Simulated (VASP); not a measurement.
The input files of a VASP run:

### POSCAR
```
PbS
1.0
  0.0000000000   2.9307960000   2.9307960000
  2.9307960000   0.0000000000   2.9307960000
  2.9307960000   2.9307960000   0.0000000000
Pb S
1 1
direct
  0.0083650000   0.0064450000  -0.0121590000
  0.4916350000   0.4935550000   0.5121590000
```

INCAR:
```
SYSTEM = PbS
PREC = Accurate
ENCUT = 300
EDIFF = 1E-6
NELM = 100
ALGO = Normal
LREAL = .FALSE.
LASPH = .TRUE.
ISMEAR = -1
SIGMA = 0.01
GGA = PE
LMAXMIX = 4
LWAVE = .FALSE.
LCHARG = .FALSE.
ISIF = 2
```

**KPOINTS**
```
Automatic mesh
0
G
 5 5 5
0 0 0
```

POTCAR, in this order: Pb_d S (PBE.64 set). Program: vasp_std.

Q: Translate this PBE calculation to the unnamed code.

A: One equivalent input (not run):
Unnamed-code input:
```yaml
crystal:
  lattice:
    - [0.0000000, 2.9307960, 2.9307960]
    - [2.9307960, 0.0000000, 2.9307960]
    - [2.9307960, 2.9307960, 0.0000000]
  atoms:
    - { symbol: Pb, position: [0.0083650, 0.0064450, -0.0121590] }
    - { symbol: S, position: [0.4916350, 0.4935550, 0.5121590] }
kpoints:
  mp_grid: { grid: [5, 5, 5] }
hamiltonian:
  xc: pbe
  pseudopotentials: { kind: paw }
scf:
  occupations: { method: fermi_dirac, width: 0.01 }
  max_iter: 100
output: { forces: true, stress: true, eigenvalues: true }
```
The two are equivalent in intent, not identical: each code has its own PAW files, so the cut-off isn't converted (ENCUT is set for VASP's; basis.ecutwfc is left out, and the unnamed code then takes the one that its files recommend); the unnamed code stops its SCF on the density residual and VASP on the energy change (EDIFF).

The structure is a typed PbS crystal. The cell was not relaxed at this level, atoms are displaced from their ideal sites.
